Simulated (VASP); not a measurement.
Calculation: PBE GGA with D3 dispersion (Becke-Johnson damping), VASP's PBE PAW potentials (set 64) (plane waves; VASP).

VASP ran on this input.

File KPOINTS:
```
Automatic mesh
0
Gamma
7 7 7
0 0 0
```

### POSCAR
```
SnTe
1
    0.0000000000     3.1209058738     3.1209058738
    3.1209058738     0.0000000000     3.1209058738
    3.1209058738     3.1209058738     0.0000000000
Sn Te
1 1
Direct
  0.0000000000   0.0000000000   0.0000000000
  0.5000000000   0.5000000000   0.5000000000
```

**INCAR**
```
# general
SYSTEM =SnTe
PREC   =Accurate
ENCUT  =520
LREAL  =.FALSE.
LASPH  =.TRUE.

# electronic loop
EDIFF  =1E-7
NELM   =100
ALGO   =Normal
LMAXMIX=4

# smearing
ISMEAR =0
SIGMA  =0.05

# functional
GGA    =PE
IVDW   =12

# ions
ISIF   =2

# output
LWAVE  =.FALSE.
LCHARG =.FALSE.
```

POTCAR, in this order: Sn_d Te (PBE.64 set). Program: vasp_std.

### Question
Estimate the energy per atom (σ→0), dispersion energy, pressure.

### Answer

```json
{
 "energy per atom (σ→0)": "-4.170 eV/atom",
 "dispersion_energy": "-0.826 eV",
 "pressure": "1.47 GPa"
}
```

### OSZICAR
```
...
DAV:  10    -0.751449692611E+01    0.24426E-05   -0.57627E-05   684   0.824E-02    0.186E-02
DAV:  11    -0.751450020909E+01   -0.32830E-05   -0.27878E-05   614   0.549E-02    0.129E-02
DAV:  12    -0.751449999181E+01    0.21728E-06   -0.33411E-06   716   0.214E-02    0.461E-03
DAV:  13    -0.751449946928E+01    0.52253E-06   -0.91127E-07   656   0.974E-03    0.884E-03
DAV:  14    -0.751449967890E+01   -0.20962E-06   -0.19799E-07   412   0.422E-03    0.196E-03
DAV:  15    -0.751449980025E+01   -0.12135E-06   -0.32790E-08   292   0.116E-03    0.957E-04
DAV:  16    -0.751449978840E+01    0.11844E-07   -0.46188E-09   298   0.617E-04
   1 F= -.83405264E+01 E0= -.83405264E+01  d E =-.291692E-15
```

The compound is SnTe in the rock salt structure, which distorts at low temperature. This cell is one point of a volume scan, at 0.97 of the reference volume.
